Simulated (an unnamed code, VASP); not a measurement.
## Al19As19H30 (AlAs wire along [111], 38 atoms a period, H-terminated) in two plane-wave programs

One calculation is typed for both programs; each brings its own data sets. How far apart do they land? The structure shown is the start of the unnamed-code relaxation below; VASP solves that cell, so the two are compared at the walk's first step.

Calculated with the unnamed code; plane waves, with VASP 6.6.1 beside it; PBE.

## Step 1: Set-up

The cell holds 68 atoms: 19 Al, 19 As and 30 H. Cell: a = 17.467 Å, b = 19.099 Å, c = 9.925 Å, α = 90.0°, β = 90.0°, γ = 90.0°. Vacuum lies along a and b. The structure's axis is c.

## Step 2: unnamed code: relaxation, PBE

The unnamed code runs on its PAW soft_1 files.

The two programs are compared at the cell with which this relaxation starts, whose forces are those of its first step.

Contents of input.yaml:

```yaml
crystal:
  lattice:
    - [17.467, 0.0, 0.0]
    - [0.0, 19.099, 0.0]
    - [0.0, 0.0, 9.9246511274]
  atoms:
    - { symbol: Al, position: [0.268042574, 0.622964465, 0.0] }
    - { symbol: Al, position: [0.384024764, 0.439243115, 0.0] }
    - { symbol: Al, position: [0.500006955, 0.622964465, 0.0] }
    - { symbol: As, position: [0.268042574, 0.622964465, 0.25] }
    - { symbol: As, position: [0.384024764, 0.439243115, 0.25] }
    - { symbol: As, position: [0.500006955, 0.255521765, 0.25] }
    - { symbol: As, position: [0.500006955, 0.622964465, 0.25] }
    - { symbol: As, position: [0.615989146, 0.439243115, 0.25] }
    - { symbol: As, position: [0.731971337, 0.622964465, 0.25] }
    - { symbol: H, position: [0.194652774, 0.416753652, 0.28060268] }
    - { symbol: H, position: [0.268042574, 0.300500691, 0.28060268] }
    - { symbol: H, position: [0.426617156, 0.784196351, 0.28060268] }
    - { symbol: H, position: [0.573396755, 0.784196351, 0.28060268] }
    - { symbol: H, position: [0.731971337, 0.300500691, 0.28060268] }
    - { symbol: H, position: [0.805361137, 0.416753652, 0.28060268] }
    - { symbol: H, position: [0.195587676, 0.584707121, 0.302058925] }
    - { symbol: H, position: [0.268042574, 0.699479152, 0.302058925] }
    - { symbol: H, position: [0.427552057, 0.217264422, 0.302058925] }
    - { symbol: H, position: [0.572461853, 0.217264422, 0.302058925] }
    - { symbol: H, position: [0.731971337, 0.699479152, 0.302058925] }
    - { symbol: H, position: [0.804426235, 0.584707121, 0.302058925] }
    - { symbol: Al, position: [0.268042574, 0.378002665, 0.333333333] }
    - { symbol: Al, position: [0.384024764, 0.561724015, 0.333333333] }
    - { symbol: Al, position: [0.500006955, 0.378002665, 0.333333333] }
    - { symbol: Al, position: [0.500006955, 0.745445364, 0.333333333] }
    - { symbol: Al, position: [0.615989146, 0.561724015, 0.333333333] }
    - { symbol: Al, position: [0.731971337, 0.378002665, 0.333333333] }
    - { symbol: As, position: [0.268042574, 0.378002665, 0.583333333] }
    - { symbol: As, position: [0.384024764, 0.561724015, 0.583333333] }
    - { symbol: As, position: [0.500006955, 0.378002665, 0.583333333] }
    - { symbol: As, position: [0.500006955, 0.745445364, 0.583333333] }
    - { symbol: As, position: [0.615989146, 0.561724015, 0.583333333] }
    - { symbol: As, position: [0.731971337, 0.378002665, 0.583333333] }
    - { symbol: H, position: [0.194652774, 0.539234552, 0.613936014] }
    - { symbol: H, position: [0.310634965, 0.722955901, 0.613936014] }
    - { symbol: H, position: [0.384024764, 0.239260241, 0.613936014] }
    - { symbol: H, position: [0.615989146, 0.239260241, 0.613936014] }
    - { symbol: H, position: [0.689378946, 0.722955901, 0.613936014] }
    - { symbol: H, position: [0.805361137, 0.539234552, 0.613936014] }
    - { symbol: H, position: [0.195587676, 0.339745321, 0.635392258] }
    - { symbol: H, position: [0.500006955, 0.821960052, 0.635392258] }
    - { symbol: H, position: [0.804426235, 0.339745321, 0.635392258] }
    - { symbol: Al, position: [0.268042574, 0.500483565, 0.666666667] }
    - { symbol: Al, position: [0.384024764, 0.316762215, 0.666666667] }
    - { symbol: Al, position: [0.384024764, 0.684204914, 0.666666667] }
    - { symbol: Al, position: [0.500006955, 0.500483565, 0.666666667] }
    - { symbol: Al, position: [0.615989146, 0.684204914, 0.666666667] }
    - { symbol: Al, position: [0.615989146, 0.316762215, 0.666666667] }
    - { symbol: Al, position: [0.731971337, 0.500483565, 0.666666667] }
    - { symbol: As, position: [0.268042574, 0.500483565, 0.916666667] }
    - { symbol: As, position: [0.384024764, 0.316762215, 0.916666667] }
    - { symbol: As, position: [0.384024764, 0.684204914, 0.916666667] }
    - { symbol: As, position: [0.500006955, 0.500483565, 0.916666667] }
    - { symbol: As, position: [0.615989146, 0.684204914, 0.916666667] }
    - { symbol: As, position: [0.615989146, 0.316762215, 0.916666667] }
    - { symbol: As, position: [0.731971337, 0.500483565, 0.916666667] }
    - { symbol: H, position: [0.194652774, 0.661715451, 0.947269347] }
    - { symbol: H, position: [0.500006955, 0.178019792, 0.947269347] }
    - { symbol: H, position: [0.805361137, 0.661715451, 0.947269347] }
    - { symbol: H, position: [0.195587676, 0.462226221, 0.968725591] }
    - { symbol: H, position: [0.311569867, 0.278504871, 0.968725591] }
    - { symbol: H, position: [0.384024764, 0.760719602, 0.968725591] }
    - { symbol: H, position: [0.615989146, 0.760719602, 0.968725591] }
    - { symbol: H, position: [0.688444044, 0.278504871, 0.968725591] }
    - { symbol: H, position: [0.804426235, 0.462226221, 0.968725591] }
    - { symbol: Al, position: [0.500006955, 0.255521765, 0.0] }
    - { symbol: Al, position: [0.615989146, 0.439243115, 0.0] }
    - { symbol: Al, position: [0.731971337, 0.622964465, 0.0] }
kpoints:
  mp_grid: { grid: [1, 1, 9] }
scf:
  occupations: { method: fermi_dirac, width: 0.05 }
hamiltonian:
  xc: pbe
  pseudopotentials: { kind: paw, paw: { folder: soft_1 } }
relax:
  cell: { fix: [a, b, alpha, beta, gamma] }
  max_steps: 45
  f_tol: 0.03
```

Started as:

```sh
$ dft run input.yaml --threads 4 --pin off --max-ram 16384MiB --backend cpu --events-out ev --progress --plain --runs-dir out
```

Numbers of over 12 decimals in the logs are rounded to 6 here.

The log of the run:

```text
Engine: dft, aarch64-unknown-linux-gnu
Pseudopotentials: kind: paw
Pseudopotential: Al, paw, valence charge 3, recommended cutoff 420 eV (normal), soft_1/Al.paw
Pseudopotential: As, paw, valence charge 15, recommended cutoff 420 eV (normal), soft_1/As.paw
Pseudopotential: H, paw, valence charge 1, recommended cutoff 420 eV (normal), soft_1/H.paw
Functional definition: PBE
  parameter kappa = 0.804
  parameter beta = 0.066725
  exchange = pbe_x(kappa = kappa, mu = beta*pi^2/3)
  correlation = pbe_c(beta = beta)
Crystal: 68 atoms, lattice volume = 3310.886 Å³
Basis set: ecut = 420 eV, 64681 PW (Γ), exchange–correlation on 240×256×144 points (8 copies of the dense FFT grid, shifted against one another)
Bands: 254, of which v1, the nominal top of the filled ones, is band 186 counted from 1 (185 counted from 0)
Symmetry: 2 space group operations
Space group: Pm (ITA 6), of the structure as read, at distance tolerance 1.5e-4 Å
k-points: 5 of 9 (time reversal used)
Non-local potential: Al, projectors of the file, l = 0: 2, l = 1: 2, l = 2: 1
Non-local potential: As, projectors of the file, l = 0: 2, l = 1: 2, l = 2: 3, l = 3: 1
Non-local potential: H, projectors of the file, l = 0: 2, l = 1: 1
PAW form: soft (Blöchl's): semilocal exchange-correlation on the pseudo side does not see the compensation charge
PAW one-centre angular grid: Al, 110 points (default); XC on 64 Gauss nodes
PAW one-centre angular grid: As, 590 points (default); XC on 64 Gauss nodes
PAW one-centre angular grid: H, 110 points (default); XC on 64 Gauss nodes
Initial density: superposition of atomic densities (neutral atoms: chi_scale 0, normalization atom)
Initial wavefunctions: pseudopotential atomic-orbital guess
Functional: x = pbe(κ = 0.804, μ = 0.219515), c = pbe(β = 0.066725)
SCF iter   1: F=—  HF=-102974.737185 eV  |F-HF|=—  |Δ(HF+E_count)|=         —  Δρ=3.43e-2  dr2=4.24e1  ethr=3.10e-3  ⟨swp⟩=7.0  Hψ=4634  notcnv=0  defer=71
preconditioner: auto → Resta (q_TF=auto, 1.895 Å⁻¹)  ε∞=1.9  [insulator: Δε(μ)=3.156 eV  Ē_g=9.392 eV  σ=0.050 eV  W_gap=1.00  n_scr=360 (ndim 8)  ℏωp=8.7 eV  f_vac=0.565  D(μ)=0.00/eV (n_scr^D=0)  ε∞_Penn≈1.9  vacuum switching on, ρ_ref=6.4e-3 e/Å³]
SCF iter   2: F=—  HF=-102963.293490 eV  |F-HF|=—  |Δ(HF+E_count)|=    1.14e1  Δρ=1.47e-2  dr2=8.04e0  ethr=3.10e-3  ⟨swp⟩=3.0  Hψ=1736  notcnv=0  defer=312
SCF iter   3: F=—  HF=-102961.237087 eV  |F-HF|=—  |Δ(HF+E_count)|=    2.06e0  Δρ=3.13e-3  dr2=1.09e0  ethr=2.16e-3  ⟨swp⟩=3.8  Hψ=1382  notcnv=0  defer=312
SCF iter   4: F=—  HF=-102961.061457 eV  |F-HF|=—  |Δ(HF+E_count)|=   1.76e-1  Δρ=1.39e-3  dr2=1.00e-1  ethr=2.94e-4  ⟨swp⟩=4.0  Hψ=1637  notcnv=0  defer=310
SCF iter   5: F=—  HF=-102961.069178 eV  |F-HF|=—  |Δ(HF+E_count)|=   7.72e-3  Δρ=4.70e-4  dr2=1.18e-2  ethr=2.69e-5  ⟨swp⟩=3.0  Hψ=1703  notcnv=0  defer=310
SCF iter   6: F=—  HF=-102961.068944 eV  |F-HF|=—  |Δ(HF+E_count)|=   2.34e-4  Δρ=1.54e-4  dr2=8.99e-4  ethr=3.17e-6  ⟨swp⟩=2.0  Hψ=1665  notcnv=0  defer=310
SCF iter   7: F=—  HF=-102961.069756 eV  |F-HF|=—  |Δ(HF+E_count)|=   8.12e-4  Δρ=4.78e-5  dr2=2.16e-4  ethr=2.42e-7  ⟨swp⟩=2.0  Hψ=1403  notcnv=0  defer=310
SCF iter   8: F=—  HF=-102961.069802 eV  |F-HF|=—  |Δ(HF+E_count)|=   4.59e-5  Δρ=1.74e-5  dr2=1.58e-5  ethr=5.81e-8  ⟨swp⟩=2.4  Hψ=1660  notcnv=0  defer=310
SCF iter   9: F=—  HF=-102961.069923 eV  |F-HF|=—  |Δ(HF+E_count)|=   1.21e-4  Δρ=5.68e-6  dr2=1.30e-6  ethr=4.24e-9  ⟨swp⟩=2.0  Hψ=1975  notcnv=0  defer=310
SCF iter  10: F=—  HF=-102961.069926 eV  |F-HF|=—  |Δ(HF+E_count)|=   2.45e-6  Δρ=1.74e-6  dr2=3.06e-7  ethr=3.50e-10  ⟨swp⟩=2.0  Hψ=1665  notcnv=0  defer=310
SCF iter  11: F=-102961.069926 eV  HF=-102961.069926 eV  |F-HF|=4.68e-8  |Δ(HF+E_count)|=   1.34e-7  Δρ=7.54e-7  dr2=8.18e-8  ethr=2.69e-11  ⟨swp⟩=4.6  Hψ=3528  notcnv=0
SCF 1 converged in 11 iterations: F = -102961.069926 eV  dr2 = 8.18e-8
  greatest PAW one-centre occupation: 0.999 electrons in one spin orbital (limit 2), on the As atom at site 5 (counted from 0), in its partial waves of l = 2
relax step   1: F+E_penalty+E_count = -102961.06992586 eV  Δ(F+E_penalty+E_count) = +0.000e0 eV  max|allowed force component| = 7.236e-1 eV/Å  Δτ_max = 0.0000 Å  P = +0.036 GPa  Ω = 3310.886 Å³  fix = [a, b, alpha, beta, gamma]  reactions: a -0.098, b -0.100 GPa; alpha -0.001 GPa/rad  (11 SCF iters, dr2 threshold 1.00e-7 eV, accepted)
Crystal: 68 atoms, lattice volume = 3324.358 Å³
Basis set: ecut = 420 eV, 64917 PW (Γ), exchange–correlation on 240×256×144 points (8 copies of the dense FFT grid, shifted against one another)
Initial density: handed on by an earlier stage of this run
Initial wavefunctions: those handed on with the density
iter 1 solved again at ethr=6.83e-4 eV; its pass at ethr=3.10e-3 eV (dr2=2.54e0 eV) is discarded
[...]
atom  21  H     -0.00239326     0.00541599     0.00351989
  atom  22  Al    -0.01219610    -0.00715007    -0.00342106
  atom  23  Al    -0.00791375     0.00473466    -0.01843311
  atom  24  Al     0.00000000    -0.00900273    -0.01825334
  atom  25  Al     0.00000000     0.01452734    -0.00361379
  atom  26  Al     0.00791375     0.00473466    -0.01843311
  atom  27  Al     0.01219610    -0.00715007    -0.00342106
  atom  28  As    -0.00866038    -0.00519132    -0.01755244
  atom  29  As    -0.01136512     0.00641226     0.00475691
  atom  30  As    -0.00000000    -0.01350322     0.00469113
  atom  31  As     0.00000000     0.01044733    -0.01760017
  atom  32  As     0.01136512     0.00641226     0.00475691
  atom  33  As     0.00866038    -0.00519132    -0.01755244
  atom  34  H     -0.00072725    -0.00077835     0.00273884
  atom  35  H      0.00023775     0.00097644     0.00269407
  atom  36  H     -0.00093431    -0.00039187     0.00278184
  atom  37  H      0.00093431    -0.00039187     0.00278184
  atom  38  H     -0.00023775     0.00097644     0.00269407
  atom  39  H      0.00072725    -0.00077835     0.00273884
  atom  40  H      0.00662583     0.00382568     0.01018644
  atom  41  H     -0.00000000    -0.00762901     0.01023127
  atom  42  H     -0.00662583     0.00382568     0.01018644
  atom  43  Al     0.00208287     0.00557377     0.00074760
  atom  44  Al     0.00569409    -0.00085826     0.00064233
[...]
atom  61  H      0.00320813     0.00283291     0.00130223
  atom  62  H      0.00095306    -0.00412836     0.00125851
  atom  63  H     -0.00095306    -0.00412836     0.00125851
  atom  64  H     -0.00320813     0.00283291     0.00130223
  atom  65  H     -0.00409724     0.00126803     0.00125411
  atom  66  Al    -0.00000000    -0.01249791    -0.01086530
  atom  67  Al    -0.00132287     0.00096033     0.00801543
  atom  68  Al     0.01135922     0.00661920    -0.01084534
  max |Σ_I F_I| component: 1.54e-6 eV/Å
--- Stress (GPa, compression-positive) ---
       -0.000759      -0.000000      -0.000000
       -0.000000      -0.003322       0.000023
       -0.000000       0.000022       0.008896
  P = ⅓ Tr σ = 0.0016 GPa (0.016 kbar)
--- Relaxed structure (4 steps of the walk, 4 accepted, 1 SCFs on fresh bases) ---
  F+E_penalty+E_count = -102962.77613614 eV   max|allowed force component| = 1.843e-2 eV/Å   (the final SCF, on the basis selected at the relaxed cell)
  cell:  # Å, volume = 3321.0174 Å³
    - [17.467, 0, 0]
    - [0, 19.099, 0]
    - [0, 0, 9.955022]
  atoms:
    - { symbol: Al, position: [0.260682, 0.626867, -0.00509004] }
    - { symbol: Al, position: [0.385762, 0.440175, 0.010012] }
    - { symbol: Al, position: [0.500000, 0.621147, 0.010002] }
    - { symbol: As, position: [0.274625, 0.619488, 0.245741] }
    - { symbol: As, position: [0.381785, 0.438064, 0.257255] }
    - { symbol: As, position: [0.500000, 0.262471, 0.245722] }
    - { symbol: As, position: [0.500000, 0.625336, 0.257251] }
    - { symbol: As, position: [0.618215, 0.438064, 0.257255] }
    - { symbol: As, position: [0.725375, 0.619488, 0.245741] }
    - { symbol: H, position: [0.190391, 0.421298, 0.276707] }
    - { symbol: H, position: [0.270230, 0.294827, 0.276750] }
    - { symbol: H, position: [0.420148, 0.785281, 0.276747] }
    - { symbol: H, position: [0.579852, 0.785281, 0.276747] }
    - { symbol: H, position: [0.729770, 0.294827, 0.276750] }
    - { symbol: H, position: [0.809609, 0.421298, 0.276707] }
    - { symbol: H, position: [0.202429, 0.588218, 0.305265] }
    - { symbol: H, position: [0.268136, 0.692305, 0.305259] }
    - { symbol: H, position: [0.434292, 0.220909, 0.305210] }
    - { symbol: H, position: [0.565708, 0.220909, 0.305210] }
    - { symbol: H, position: [0.731864, 0.692305, 0.305259] }
    - { symbol: H, position: [0.797571, 0.588218, 0.305265] }
    - { symbol: Al, position: [0.261012, 0.374282, 0.325834] }
    - { symbol: Al, position: [0.389429, 0.558881, 0.343769] }
    - { symbol: Al, position: [0.500000, 0.383717, 0.343755] }
    - { symbol: Al, position: [0.500000, 0.752890, 0.325878] }
    - { symbol: Al, position: [0.610571, 0.558881, 0.343769] }
    - { symbol: Al, position: [0.738988, 0.374282, 0.325834] }
    - { symbol: As, position: [0.273699, 0.380986, 0.577424] }
    - { symbol: As, position: [0.383698, 0.561902, 0.590945] }
    - { symbol: As, position: [0.500000, 0.377654, 0.590935] }
    - { symbol: As, position: [0.500000, 0.739495, 0.577452] }
    - { symbol: As, position: [0.616302, 0.561902, 0.590945] }
    - { symbol: As, position: [0.726301, 0.380986, 0.577424] }
    - { symbol: H, position: [0.188233, 0.542595, 0.614143] }
    - { symbol: H, position: [0.304198, 0.726311, 0.614126] }
    - { symbol: H, position: [0.384030, 0.232474, 0.614207] }
    - { symbol: H, position: [0.615970, 0.232474, 0.614207] }
    - { symbol: H, position: [0.695802, 0.726311, 0.614126] }
    - { symbol: H, position: [0.811767, 0.542595, 0.614143] }
    - { symbol: H, position: [0.203205, 0.343752, 0.632228] }
    - { symbol: H, position: [0.500000, 0.813939, 0.632257] }
    - { symbol: H, position: [0.796795, 0.343752, 0.632228] }
    - { symbol: Al, position: [0.263325, 0.502398, 0.662516] }
    - { symbol: Al, position: [0.383467, 0.312070, 0.662517] }
    - { symbol: Al, position: [0.379857, 0.687011, 0.662518] }
    - { symbol: Al, position: [0.500000, 0.500491, 0.670121] }
    - { symbol: Al, position: [0.620143, 0.687011, 0.662518] }
    - { symbol: Al, position: [0.616533, 0.312070, 0.662517] }
    - { symbol: Al, position: [0.736675, 0.502398, 0.662516] }
    - { symbol: As, position: [0.274041, 0.503993, 0.914331] }
    - { symbol: As, position: [0.390329, 0.319765, 0.914329] }
    - { symbol: As, position: [0.383700, 0.677716, 0.914328] }
    - { symbol: As, position: [0.500000, 0.500491, 0.920217] }
    - { symbol: As, position: [0.616300, 0.677716, 0.914328] }
    - { symbol: As, position: [0.609671, 0.319765, 0.914329] }
    - { symbol: As, position: [0.725959, 0.503993, 0.914331] }
    - { symbol: H, position: [0.185060, 0.666751, 0.949954] }
    - { symbol: H, position: [0.500000, 0.167924, 0.949887] }
    - { symbol: H, position: [0.814940, 0.666751, 0.949954] }
    - { symbol: H, position: [0.203587, 0.466620, 0.968483] }
    - { symbol: H, position: [0.319719, 0.282635, 0.968473] }
    - { symbol: H, position: [0.383859, 0.752206, 0.968462] }
    - { symbol: H, position: [0.616141, 0.752206, 0.968462] }
    - { symbol: H, position: [0.680281, 0.282635, 0.968473] }
    - { symbol: H, position: [0.796413, 0.466620, 0.968483] }
    - { symbol: Al, position: [0.500000, 0.247767, -0.00510243] }
    - { symbol: Al, position: [0.614238, 0.440175, 0.010012] }
    - { symbol: Al, position: [0.739318, 0.626867, -0.00509004] }
```

Wall time 14 min (4 threads of Arm Neoverse V1, shared host); peak memory 11 GiB.

[end of part 1 of 2]

[Lines on the potential files, build, host, timing and source positions are cut from VASP's logs without a mark.]

[Logs are printed without paths, hosts, clocks, repeated set-up lines and the standing remarks that a program may print on its own settings, such as how far it seeks lower states.]

[Hosts, paths, dates, database ids (printed as entryN), source tags and the programs' standing remarks are cut or masked in the printed files.]

[VASP runs that did not converge can be left out without a line of their own.]
